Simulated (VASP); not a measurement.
Level of theory: PBEsol GGA, VASP's PBE PAW potentials (set 64) (plane waves; VASP).

VASP ran on this input.

### KPOINTS
```
Automatic
0
gamma
  8 8 7
```

### INCAR
```
! general
SYSTEM   =  Cu2Te
PREC     =  Accurate
ENCUT    =  400
LREAL    =  F
LASPH    =  T

! electronic loop
EDIFF    =  1E-6
NELM     =  100
ALGO     =  Normal
LMAXMIX  =  4

! smearing
ISMEAR   =  1
SIGMA    =  0.1

! functional
GGA      =  PS

! ions
IBRION   =  2
NSW      =  60
ISIF     =  3
EDIFFG   =  -0.02

! output
LWAVE    =  F
LCHARG   =  F
```

POSCAR:
```
Cu2Te
1
    3.8895701901    -0.0000000000     0.0000000000
   -1.9447850950     3.3684666301    -0.0000000000
   -0.0000000000    -0.0000000000     3.9552926092
Te Cu
1 2
Direct
  0.0000000000   0.0000000000   0.0000000000
  0.3333330000   0.6666670000   0.3716642128
  0.6666670000   0.3333330000   0.6283357872
```

POTCAR, in this order: Te Cu (PBE.64 set). Program: vasp_std.

Output of the run:

OSZICAR:
```
...
DAV:   5    -0.114464262314E+02    0.61683E-05   -0.35779E-04  2914   0.267E-01    0.225E-02
DAV:   6    -0.114464267421E+02   -0.51062E-06   -0.33505E-05  2870   0.676E-02    0.180E-02
DAV:   7    -0.114464269782E+02   -0.23615E-06   -0.18382E-06  1118   0.355E-02
   6 F= -.11446427E+02 E0= -.11446137E+02  d E =-.290375E-02
       N       E                     dE             d eps       ncg     rms          rms(c)
DAV:   1    -0.114555826959E+02   -0.91560E-02   -0.27898E-01  2594   0.647E+00    0.731E-01
DAV:   2    -0.114506013382E+02    0.49814E-02   -0.38838E-02  2214   0.513E+00    0.420E-01
DAV:   3    -0.114480235532E+02    0.25778E-02   -0.12452E-02  2262   0.307E+00    0.267E-01
DAV:   4    -0.114468752872E+02    0.11483E-02   -0.18658E-03  3290   0.102E+00    0.363E-02
DAV:   5    -0.114468695137E+02    0.57735E-05   -0.17834E-04  2916   0.209E-01    0.169E-02
DAV:   6    -0.114468691638E+02    0.34989E-06   -0.18718E-05  2858   0.495E-02    0.128E-02
DAV:   7    -0.114468691918E+02   -0.27964E-07   -0.98399E-07  1060   0.261E-02
   7 F= -.11446869E+02 E0= -.11446676E+02  d E =-.334596E-02
       N       E                     dE             d eps       ncg     rms          rms(c)
DAV:   1    -0.114468962509E+02   -0.27087E-04   -0.93197E-04  2588   0.371E-01    0.425E-02
DAV:   2    -0.114468787471E+02    0.17504E-04   -0.13538E-04  2176   0.305E-01    0.246E-02
DAV:   3    -0.114468701765E+02    0.85706E-05   -0.42975E-05  2238   0.179E-01    0.155E-02
DAV:   4    -0.114468661777E+02    0.39988E-05   -0.53790E-06  2312   0.591E-02    0.188E-03
DAV:   5    -0.114468662279E+02   -0.50149E-07   -0.13119E-06  1196   0.179E-02
   8 F= -.11446866E+02 E0= -.11446664E+02  d E =-.334300E-02
       N       E                     dE             d eps       ncg     rms          rms(c)
DAV:   1    -0.114587808491E+02   -0.11915E-01   -0.33598E-01  3026   0.949E+00    0.904E-01
DAV:   2    -0.114539473071E+02    0.48335E-02   -0.12345E-01  2156   0.915E+00    0.528E-01
DAV:   3    -0.114480371599E+02    0.59101E-02   -0.31075E-02  2122   0.488E+00    0.214E-01
DAV:   4    -0.114473668774E+02    0.67028E-03   -0.15929E-03  2806   0.611E-01    0.680E-02
DAV:   5    -0.114473293661E+02    0.37511E-04   -0.14828E-04  2960   0.266E-01    0.520E-02
DAV:   6    -0.114473257938E+02    0.35723E-05   -0.32323E-05  2340   0.676E-02    0.981E-03
DAV:   7    -0.114473246220E+02    0.11719E-05   -0.71508E-06  2184   0.658E-02    0.251E-03
DAV:   8    -0.114473245171E+02    0.10492E-06   -0.55343E-07  1050   0.104E-02
   9 F= -.11447325E+02 E0= -.11447053E+02  d E =-.458289E-03
       N       E                     dE             d eps       ncg     rms          rms(c)
DAV:   1    -0.114500841636E+02   -0.27595E-02   -0.79694E-02  3026   0.465E+00    0.438E-01
DAV:   2    -0.114489207328E+02    0.11634E-02   -0.28729E-02  2150   0.443E+00    0.254E-01
DAV:   3    -0.114475503216E+02    0.13704E-02   -0.72551E-03  2122   0.235E+00    0.104E-01
DAV:   4    -0.114473895695E+02    0.16075E-03   -0.37310E-04  2820   0.304E-01    0.325E-02
DAV:   5    -0.114473815504E+02    0.80191E-05   -0.33087E-05  2960   0.122E-01    0.248E-02
DAV:   6    -0.114473804549E+02    0.10955E-05   -0.75041E-06  2198   0.325E-02    0.447E-03
DAV:   7    -0.114473801403E+02    0.31462E-06   -0.12024E-06  1032   0.297E-02
  10 F= -.11447380E+02 E0= -.11447099E+02  d E =-.513912E-03
       N       E                     dE             d eps       ncg     rms          rms(c)
DAV:   1    -0.114486655506E+02   -0.12851E-02   -0.27345E-01  2134   0.412E+00    0.275E-01
DAV:   2    -0.114483572888E+02    0.30826E-03   -0.67924E-03  3004   0.141E+00    0.162E-01
DAV:   3    -0.114480208228E+02    0.33647E-03   -0.11979E-03  2736   0.893E-01    0.921E-02
DAV:   4    -0.114478818264E+02    0.13900E-03   -0.43781E-04  2664   0.543E-01    0.933E-03
DAV:   5    -0.114478836790E+02   -0.18525E-05   -0.30165E-05  2746   0.603E-02    0.115E-02
DAV:   6    -0.114478835791E+02    0.99890E-07   -0.40705E-07  1054   0.892E-03
  11 F= -.11447884E+02 E0= -.11447619E+02  d E =-.503439E-03
       N       E                     dE             d eps       ncg     rms          rms(c)
DAV:   1    -0.114562356781E+02   -0.83520E-02   -0.24520E+00  2136   0.124E+01    0.822E-01
DAV:   2    -0.114530684016E+02    0.31673E-02   -0.56491E-02  3014   0.411E+00    0.483E-01
DAV:   3    -0.114499258914E+02    0.31425E-02   -0.99342E-03  2860   0.256E+00    0.255E-01
DAV:   4    -0.114488692781E+02    0.10566E-02   -0.37633E-03  2484   0.159E+00    0.263E-02
DAV:   5    -0.114488843971E+02   -0.15119E-04   -0.24468E-04  2578   0.171E-01    0.285E-02
DAV:   6    -0.114488838687E+02    0.52843E-06   -0.57069E-06  2238   0.301E-02
  12 F= -.11448884E+02 E0= -.11448653E+02  d E =-.150373E-02
       N       E                     dE             d eps       ncg     rms          rms(c)
DAV:   1    -0.114792209148E+02   -0.30337E-01   -0.97819E+00  2134   0.251E+01    0.164E+00
DAV:   2    -0.114634374323E+02    0.15783E-01   -0.19204E-01  3012   0.722E+00    0.956E-01
DAV:   3    -0.114478642396E+02    0.15573E-01   -0.19954E-02  3152   0.357E+00    0.226E-01
DAV:   4    -0.114472284070E+02    0.63583E-03   -0.60733E-03  2758   0.183E+00    0.757E-02
DAV:   5    -0.114471943906E+02    0.34016E-04   -0.45299E-04  2982   0.406E-01    0.301E-02
DAV:   6    -0.114471954274E+02   -0.10369E-05   -0.18327E-05  2606   0.453E-02    0.135E-02
DAV:   7    -0.114471965194E+02   -0.10920E-05   -0.14513E-06  1388   0.249E-02    0.523E-03
DAV:   8    -0.114471969304E+02   -0.41096E-06   -0.87272E-07  1200   0.119E-02
  13 F= -.11447197E+02 E0= -.11446698E+02  d E =0.183210E-03
       N       E                     dE             d eps       ncg     rms          rms(c)
DAV:   1    -0.114684225963E+02   -0.21226E-01   -0.68697E+00  2142   0.209E+01    0.135E+00
DAV:   2    -0.114607049377E+02    0.77177E-02   -0.16582E-01  3008   0.570E+00    0.808E-01
DAV:   3    -0.114492294307E+02    0.11476E-01   -0.12963E-02  3062   0.275E+00    0.150E-01
DAV:   4    -0.114490348598E+02    0.19457E-03   -0.34173E-03  2928   0.132E+00    0.846E-02
DAV:   5    -0.114489713975E+02    0.63462E-04   -0.43362E-04  2440   0.489E-01    0.267E-02
DAV:   6    -0.114489693233E+02    0.20741E-05   -0.30816E-05  2872   0.644E-02    0.134E-02
DAV:   7    -0.114489698509E+02   -0.52756E-06   -0.14648E-06  1324   0.205E-02
  14 F= -.11448970E+02 E0= -.11448689E+02  d E =-.158971E-02
       N       E                     dE             d eps       ncg     rms          rms(c)
DAV:   1    -0.114497900807E+02   -0.82076E-03   -0.20937E-01  2194   0.396E+00    0.222E-01
DAV:   2    -0.114497078437E+02    0.82237E-04   -0.91095E-03  2974   0.200E+00    0.128E-01
DAV:   3    -0.114494325684E+02    0.27528E-03   -0.16397E-03  2254   0.107E+00    0.664E-02
DAV:   4    -0.114493626025E+02    0.69966E-04   -0.14578E-04  3042   0.222E-01    0.167E-02
DAV:   5    -0.114493593329E+02    0.32696E-05   -0.11094E-05  2900   0.535E-02    0.689E-03
DAV:   6    -0.114493589384E+02    0.39451E-06   -0.14904E-06  1088   0.203E-02
  15 F= -.11449359E+02 E0= -.11449092E+02  d E =-.389088E-03
       N       E                     dE             d eps       ncg     rms          rms(c)
DAV:   1    -0.114501211391E+02   -0.76181E-03   -0.28414E-01  2194   0.459E+00    0.258E-01
DAV:   2    -0.114500063560E+02    0.11478E-03   -0.12262E-02  2974   0.231E+00    0.148E-01
DAV:   3    -0.114496373064E+02    0.36905E-03   -0.22056E-03  2260   0.124E+00    0.774E-02
DAV:   4    -0.114495423002E+02    0.95006E-04   -0.19691E-04  3040   0.257E-01    0.193E-02
DAV:   5    -0.114495378169E+02    0.44833E-05   -0.15107E-05  2936   0.624E-02    0.793E-03
DAV:   6    -0.114495373082E+02    0.50876E-06   -0.19724E-06  1160   0.233E-02
  16 F= -.11449537E+02 E0= -.11449284E+02  d E =-.567457E-03
```

**OUTCAR**
```
------------------------ aborting loop because EDIFF is reached ----------------------------------------
  FORCE on cell =-STRESS in cart. coord.  units (eV):
  Direction    XX          YY          ZZ          XY          YZ          ZX
  --------------------------------------------------------------------------------------
  Total        0.0036274      0.0036274     -0.0045579      0.0000000     -0.0000000      0.0000000
  in kB        0.1140416      0.1140416     -0.1432936      0.0000000     -0.0000000      0.0000000
  external PRESSURE =       0.0282632 kB  Pullay stress =       0.0000000 kB
  volume of cell :       50.96
      direct lattice vectors                 reciprocal lattice vectors
     3.943281151  0.000000000 -0.000000000     0.253595917  0.146413669 -0.000000000
    -1.971640575  3.414981688  0.000000000    -0.000000000  0.292827339 -0.000000000
    -0.000000000  0.000000000  3.784412159     0.000000000 -0.000000000  0.264241831
 POSITION                                       TOTAL-FORCE (eV/Angst)
 -----------------------------------------------------------------------------------
      0.00000      0.00000      0.00000        -0.000000     -0.000000     -0.000000
     -0.00000      2.27666      1.43859        -0.000000      0.000000      0.006806
      1.97164      1.13833      2.34582         0.000000     -0.000000     -0.006806
 -----------------------------------------------------------------------------------
    total drift:                                0.000000     -0.000000      0.000000
  FREE ENERGIE OF THE ION-ELECTRON SYSTEM (eV)
  ---------------------------------------------------
  free  energy   TOTEN  =       -11.4495373082 eV

  energy  without entropy=      -11.4487763924  energy(sigma->0) =      -11.44928367

 reached required accuracy - stopping structural energy minimisation
```
(Selected blocks of OUTCAR.)

CONTCAR:
```
Cu2Te
   1.00000000000000
     3.9432811510217096    0.0000000000007871   -0.0000000000000001
    -1.9716405754594828    3.4149816881846791    0.0000000000000002
    -0.0000000000000001    0.0000000000000003    3.7844121593596154
  Te              Cu
     1     2
Direct
     0.0000000000000000    0.0000000000000000    0.0000000000000000
     0.3333330000000032    0.6666669999999968    0.3801358864450818
     0.6666669999999968    0.3333330000000032    0.6198641135549181
```

The relaxed cell is no longer layered: the gap between the layers has closed, and copper atoms of neighbouring layers are within bonding distance of each other.

The structure was generated: Cu2Te was put into the CdI2 type (P-3m1), which need not be its known phase. This run relaxes it. Symmetry was kept, so distortions that lower it aren't found. The start is the result of an earlier pass.
